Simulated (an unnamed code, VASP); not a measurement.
## Cross-check of TlCl between VASP and the unnamed code

Aim: how closely do two programs agree when they are given the same cell, functional and k mesh? The cell is generated by rule, not measured, and may not be a known phase. The cell is taken from a series of runs on this material, whose earlier steps may have relaxed, scaled, displaced or heated it; both programs get it as it stands.

Program: the unnamed code. Level of theory: plane waves, with VASP 6.6.1 beside it; PBEsol. Results are calculated unless marked as measured.

The structure was built from a prototype and need not be the compound's stable phase.

### Step 1. Set-up

Symmetry: P6_3/mmc, No. 194, hexagonal system. The conventional cell has a = 4.348 Å, b = 4.348 Å, c = 7.724 Å, α = 90.00°, β = 90.00°, γ = 120.00°. Nearest to Tl lie 6 Cl at 3.17 Å. Cl has 6 Tl at 3.17 Å nearest. Farther neighbours and most contacts between anions are not listed.

As a file:

```
Tl Cl
1.0
     4.34753    0.00000    0.00000
    -2.17377    3.76507    0.00000
     0.00000    0.00000    7.72447
Tl Cl
2 2
Cartesian
  0.0000 0.0000 0.0000
  0.0000 0.0000 3.8622
  0.0000 2.5100 1.9311
  2.1738 1.2550 5.7933
```

### Step 2. VASP: zone-centre phonons, PBEsol

Second derivatives magnify differences that forces hide, and they need a tight electronic threshold.

Lines of VASP's logs that name or quote its potential files are left out.

The input, INCAR:

```
SYSTEM = TlCl
PREC = Accurate
ENCUT = 500
EDIFF = 1E-08
NELM = 120
ISMEAR = 0
SIGMA = 0.01
LREAL = .FALSE.
ALGO = Normal
GGA = PS
NBANDS = 26
LORBIT = 11
LWAVE = .FALSE.
LCHARG = .FALSE.
ISIF = 2
IBRION = 8
LEPSILON = .TRUE.
LASPH = .TRUE.
GGA_COMPAT = .FALSE.
EFERMI = MIDGAP
KPAR = 2
```

The input, POSCAR:

```
TlCl
1.0
    4.3475330596      0.0000000000      0.0000000000
   -2.1737665298      3.7650740734      0.0000000000
    0.0000000000      0.0000000000      7.7244658152
Tl Cl
2 2
Direct
    0.0000000000      0.0000000000      0.0000000000
    0.0000000000      0.0000000000      0.5000000000
    0.3333333333      0.6666666667      0.2500000000
    0.6666666667      0.3333333333      0.7500000000
```

The input, KPOINTS:

```
Automatic mesh
0
Gamma
9 9 6
0 0 0
```

The projector-augmented-wave data sets are Tl_d and Cl (PBE family, release 64).

Command:

```
> mpirun -np 2 vasp_std
```

Numbers of over 12 decimals in the logs are rounded to 6 here.

The program printed:

```text
[banner, memory and clock lines left out]
running    2 mpi-ranks, on    1 nodes
 distrk:  each k-point on    1 cores,    2 groups
 distr:  one band on    1 cores,    1 groups

 POSCAR found type information on POSCAR TlCl
 POSCAR found :  2 types and       4 ions
|                                                                             |
|               ----> ADVICE to this user running VASP <----                  |
|                                                                             |
|     You enforced a specific xc type in the INCAR file but a different       |
|     [... a line on the potential file left out ...]
|     I HOPE YOU KNOW WHAT YOU ARE DOING!                                     |
|                                                                             |

 LDA part: xc-table for (Slater+PW92), standard interpolation
 POSCAR, INCAR and KPOINTS ok, starting setup
 FFT: planning ... GRIDC
 FFT: planning ... GRID_SOFT
 FFT: planning ... GRID
 WAVECAR not read
 entering main loop
       N       E                     dE             d eps       ncg     rms          rms(c)
DAV:   1     0.232276066931E+03    0.23228E+03   -0.19272E+04  2544   0.131E+03
DAV:   2     0.519400134338E+00   -0.23176E+03   -0.22724E+03  3092   0.282E+02
DAV:   3    -0.132901714158E+02   -0.13810E+02   -0.13739E+02  2698   0.596E+01
DAV:   4    -0.134666696180E+02   -0.17650E+00   -0.17639E+00  2750   0.776E+00
DAV:   5    -0.134693417828E+02   -0.26722E-02   -0.26721E-02  2806   0.989E-01    0.526E+00
DAV:   6    -0.129096813285E+02    0.55966E+00   -0.11531E+00  2748   0.502E+00    0.319E+00
DAV:   7    -0.128924929409E+02    0.17188E-01   -0.31494E-01  2538   0.214E+00    0.164E+00
DAV:   8    -0.128979001827E+02   -0.54072E-02   -0.50152E-02  2608   0.128E+00    0.258E-01
DAV:   9    -0.128960358072E+02    0.18644E-02   -0.11417E-02  2788   0.522E-01    0.874E-02
DAV:  10    -0.128965954441E+02   -0.55964E-03   -0.15077E-03  2542   0.170E-01    0.424E-02
DAV:  11    -0.128967083846E+02   -0.11294E-03   -0.37377E-04  2696   0.896E-02    0.154E-02
DAV:  12    -0.128967075648E+02    0.81977E-06   -0.37065E-05  2578   0.343E-02    0.168E-02
DAV:  13    -0.128967045957E+02    0.29692E-05   -0.15929E-05  2996   0.206E-02    0.670E-03
DAV:  14    -0.128967054115E+02   -0.81584E-06   -0.31742E-06  2588   0.796E-03    0.221E-03
DAV:  15    -0.128967052460E+02    0.16554E-06   -0.70232E-07  2672   0.449E-03    0.179E-03
DAV:  16    -0.128967053080E+02   -0.62060E-07   -0.66601E-08  2286   0.115E-03    0.145E-03
DAV:  17    -0.128967053673E+02   -0.59310E-07   -0.74559E-09  1382   0.616E-04    0.463E-04
DAV:  18    -0.128967053861E+02   -0.18792E-07   -0.41788E-09  1276   0.332E-04    0.167E-04
DAV:  19    -0.128967053883E+02   -0.22037E-08   -0.55311E-10  1274   0.125E-04
   1 F= -.12896705E+02 E0= -.12896705E+02  d E =0.000000E+00
 Linear response reoptimize wavefunctions to high precision
DAV:   1    -0.128967053903E+02   -0.19368E-08   -0.24335E-10  1282   0.825E-05
DAV:   2    -0.128967053903E+02    0.13642E-10   -0.34033E-11  1268   0.318E-05
 Linear response G [H, r] |phi>, progress :
  Direction:   1
       N       E                     dE             d eps       ncg     rms
RMM:   1    -0.176128026641E+03   -0.17613E+03   -0.83344E+01  4399   0.975E+01
RMM:   2    -0.162994665572E+03    0.13133E+02   -0.10347E+01  4222   0.155E+01
RMM:   3    -0.163114515376E+03   -0.11985E+00   -0.25162E-01  4207   0.244E+00
RMM:   4    -0.163118358457E+03   -0.38431E-02   -0.10056E-02  4439   0.379E-01
RMM:   5    -0.163118500537E+03   -0.14208E-03   -0.69344E-04  4693   0.784E-02
RMM:   6    -0.163118480909E+03    0.19628E-04   -0.64207E-06  4887   0.195E-02
RMM:   7    -0.163118484104E+03   -0.31948E-05   -0.25528E-04  5060   0.800E-03
RMM:   8    -0.163118485068E+03   -0.96442E-06   -0.55600E-04  4781   0.539E-03
RMM:   9    -0.163118486562E+03   -0.14944E-05   -0.48628E-04  4115   0.495E-03
RMM:  10    -0.163118474308E+03    0.12254E-04   -0.33082E-04  3709   0.479E-03
RMM:  11    -0.163118490362E+03   -0.16053E-04   -0.59036E-04  3539   0.484E-03
RMM:  12    -0.163118489274E+03    0.10876E-05   -0.55943E-04  3450   0.478E-03
 Linear response G [H, r] |phi>, progress :
  Direction:   2
       N       E                     dE             d eps       ncg     rms
RMM:   1    -0.177264371530E+03   -0.17726E+03   -0.11781E+02  4433   0.973E+01
RMM:   2    -0.164233090099E+03    0.13031E+02   -0.96429E+00  4229   0.153E+01
RMM:   3    -0.164343423578E+03   -0.11033E+00   -0.21464E-01  4226   0.235E+00
RMM:   4    -0.164346601063E+03   -0.31775E-02   -0.77494E-03  4397   0.356E-01
RMM:   5    -0.164346703902E+03   -0.10284E-03   -0.53362E-04  4688   0.716E-02
RMM:   6    -0.164346688232E+03    0.15670E-04   -0.20432E-05  4933   0.180E-02
RMM:   7    -0.164346694559E+03   -0.63277E-05   -0.34322E-04  5040   0.774E-03
[...]
RMM:  13    -0.129529625231E+01    0.15216E-05   -0.15330E-07  6176   0.125E-04    0.245E-05
RMM:  14    -0.129529610370E+01    0.14861E-06   -0.18374E-07  4401   0.869E-05    0.561E-06
 change of polarisation eV/A/(eV/A) component  1 :     2.360    -0.049     0.114
 dielectric tensor                  component  1 :     4.377    -0.070     0.163
 Linear response to external field, progress :
  Direction:   2
[...]
change of polarisation eV/A/(eV/A) component  3 :     0.074    -0.219     2.849
 dielectric tensor                  component  3 :     0.106    -0.313     5.077
 Linear response DOF=           4
 Linear response progress:
  Degree of freedom:   1/  4
       N       E                     dE             d eps       ncg     rms          rms(c)
RMM:   1    -0.339457801565E+00   -0.33946E+00   -0.25183E-01 12277   0.308E+00
RMM:   2    -0.340492524979E+00   -0.10347E-02   -0.31101E-03 11266   0.369E-01    0.310E-02
RMM:   3    -0.340305434964E+00    0.18709E-03   -0.58066E-05 12836   0.488E-02    0.168E-02
RMM:   4    -0.340075013547E+00    0.23042E-03   -0.89877E-06 12642   0.165E-02    0.357E-03
RMM:   5    -0.340068800305E+00    0.62132E-05   -0.32588E-07 13096   0.281E-03    0.161E-03
RMM:   6    -0.340081066824E+00   -0.12267E-04   -0.29835E-07 12621   0.242E-03    0.438E-04
RMM:   7    -0.340081681246E+00   -0.61442E-06   -0.10562E-07 13114   0.455E-04    0.233E-04
RMM:   8    -0.340083427842E+00   -0.17466E-05   -0.18342E-08 12512   0.370E-04    0.342E-05
RMM:   9    -0.340083161917E+00    0.26593E-06   -0.60950E-09 13352   0.570E-05    0.159E-05
RMM:  10    -0.340083092877E+00    0.69040E-07    0.24518E-09 12913   0.338E-05    0.269E-06
RMM:  11    -0.340083116941E+00   -0.24064E-07   -0.30748E-09 12116   0.107E-05    0.121E-06
RMM:  12    -0.340083114825E+00    0.21165E-08   -0.11114E-09 11164   0.867E-06    0.316E-07
 first order change of Fermi-energy   0.21080E-04
 force on displaced ion       1 direction 1 :  -0.611   0.000   0.000
 Born effective charge ion    1 direction 1 :   1.761   0.000   0.000
 Linear response progress:
  Degree of freedom:   2/  4
       N       E                     dE             d eps       ncg     rms          rms(c)
RMM:   1    -0.356742323194E+00   -0.35674E+00   -0.25109E-01  5604   0.310E+00
RMM:   2    -0.357061989210E+00   -0.31967E-03   -0.33930E-03  4947   0.386E-01    0.742E-02
RMM:   3    -0.356819154303E+00    0.24283E-03   -0.11108E-04  5791   0.595E-02    0.502E-02
RMM:   4    -0.356723142950E+00    0.96011E-04   -0.23503E-05  5762   0.189E-02    0.229E-02
RMM:   5    -0.356749224821E+00   -0.26082E-04   -0.17516E-05  5840   0.138E-02    0.522E-03
RMM:   6    -0.356801450539E+00   -0.52226E-04   -0.20943E-06  5611   0.383E-03    0.188E-03
RMM:   7    -0.356825814700E+00   -0.24364E-04   -0.11086E-06  5547   0.260E-03    0.657E-04
RMM:   8    -0.356826056539E+00   -0.24184E-06   -0.30007E-07  5753   0.585E-04    0.201E-04
RMM:   9    -0.356827142115E+00   -0.10856E-05    0.51651E-09  5419   0.405E-04    0.101E-04
RMM:  10    -0.356826923482E+00    0.21863E-06   -0.13572E-08  5814   0.111E-04    0.251E-05
RMM:  11    -0.356826886692E+00    0.36790E-07    0.13397E-08  5517   0.689E-05    0.643E-06
RMM:  12    -0.356826864039E+00    0.22653E-07    0.20529E-08  5573   0.225E-05    0.273E-06
RMM:  13    -0.356826858097E+00    0.59425E-08    0.26018E-08  5168   0.181E-05    0.832E-07
 first order change of Fermi-energy   0.52950E-04
 force on displaced ion       1 direction 3 :  -0.000   0.000  -2.272
 Born effective charge ion    1 direction 3 :   0.000  -0.000   2.115
 Linear response progress:
  Degree of freedom:   3/  4
       N       E                     dE             d eps       ncg     rms          rms(c)
RMM:   1    -0.195153321694E+00   -0.19515E+00    0.34968E-02 18821   0.185E+00
RMM:   2    -0.194593574133E+00    0.55975E-03   -0.21283E-03 12805   0.209E-01    0.519E-02
RMM:   3    -0.194948681605E+00   -0.35511E-03   -0.79531E-05 12717   0.395E-02    0.290E-02
RMM:   4    -0.195324426114E+00   -0.37574E-03   -0.56329E-05 12277   0.293E-02    0.845E-03
RMM:   5    -0.195249021765E+00    0.75404E-04   -0.36091E-06 13711   0.803E-03    0.162E-03
RMM:   6    -0.195277607240E+00   -0.28585E-04   -0.32940E-07 13679   0.225E-03    0.710E-04
RMM:   7    -0.195278479599E+00   -0.87236E-06    0.12811E-07 13721   0.757E-04    0.291E-04
RMM:   8    -0.195279898625E+00   -0.14190E-05    0.29346E-07 13123   0.357E-04    0.547E-05
RMM:   9    -0.195279488540E+00    0.41009E-06    0.17794E-07 14162   0.102E-04    0.185E-05
RMM:  10    -0.195279689654E+00   -0.20111E-06   -0.62710E-08 14012   0.408E-05    0.735E-06
RMM:  11    -0.195279566064E+00    0.12359E-06    0.67616E-08 14027   0.253E-05    0.175E-06
RMM:  12    -0.195279586708E+00   -0.20644E-07   -0.10233E-08 11560   0.170E-05    0.456E-07
RMM:  13    -0.195279582936E+00    0.37722E-08    0.46233E-08  9873   0.150E-05    0.229E-07
 first order change of Fermi-energy  -0.51403E-04
 force on displaced ion       3 direction 1 :  -1.133  -0.000   0.000
 Born effective charge ion    3 direction 1 :  -1.760   0.000   0.000
 Linear response progress:
  Degree of freedom:   4/  4
       N       E                     dE             d eps       ncg     rms          rms(c)
RMM:   1    -0.214091086595E+00   -0.21409E+00    0.41727E-02  7065   0.187E+00
RMM:   2    -0.213001231362E+00    0.10899E-02   -0.28177E-03  4896   0.228E-01    0.787E-02
RMM:   3    -0.213263632567E+00   -0.26240E-03   -0.22573E-04  4868   0.515E-02    0.382E-02
RMM:   4    -0.213471752218E+00   -0.20812E-03   -0.16739E-04  5135   0.346E-02    0.112E-02
RMM:   5    -0.213333312657E+00    0.13844E-03   -0.20700E-05  4988   0.150E-02    0.457E-03
RMM:   6    -0.213339197737E+00   -0.58851E-05   -0.27180E-06  5116   0.236E-03    0.341E-03
RMM:   7    -0.213359825154E+00   -0.20627E-04   -0.16380E-06  4736   0.291E-03    0.975E-04
RMM:   8    -0.213352771977E+00    0.70532E-05   -0.13086E-07  5014   0.794E-04    0.435E-04
RMM:   9    -0.213349980551E+00    0.27914E-05    0.11816E-07  4801   0.329E-04    0.995E-05
RMM:  10    -0.213349082229E+00    0.89832E-06   -0.20803E-08  5156   0.169E-04    0.345E-05
RMM:  11    -0.213349171364E+00   -0.89134E-07   -0.68007E-08  4927   0.763E-05    0.246E-05
RMM:  12    -0.213349149847E+00    0.21517E-07    0.18697E-07  5363   0.305E-05    0.993E-06
RMM:  13    -0.213349191346E+00   -0.41499E-07    0.10840E-07  5094   0.217E-05    0.139E-06
RMM:  14    -0.213349204508E+00   -0.13161E-07    0.18999E-07  4264   0.166E-05    0.366E-07
RMM:  15    -0.213349204675E+00   -0.16698E-09    0.17211E-07  2595   0.150E-05    0.325E-07
RMM:  16    -0.213349202691E+00    0.19835E-08    0.14264E-07  1668   0.148E-05    0.524E-08
 first order change of Fermi-energy  -0.12194E-04
 force on displaced ion       3 direction 3 :   0.000  -0.000  -1.971
 Born effective charge ion    3 direction 3 :  -0.000  -0.000  -2.115
 Born effective charges drift removed
 Linear response finished
```

(Part 1 of 3 ends here.)

[Lines on the potential files, build, host, timing and source positions are cut from VASP's logs without a mark.]

[Logs are printed without paths, hosts, clocks, repeated set-up lines and the standing remarks that a program may print on its own settings, such as how far it seeks lower states.]

[Hosts, paths, dates, database ids (printed as entryN), source tags and the programs' standing remarks are cut or masked in the printed files.]

[VASP runs that did not converge can be left out without a line of their own.]
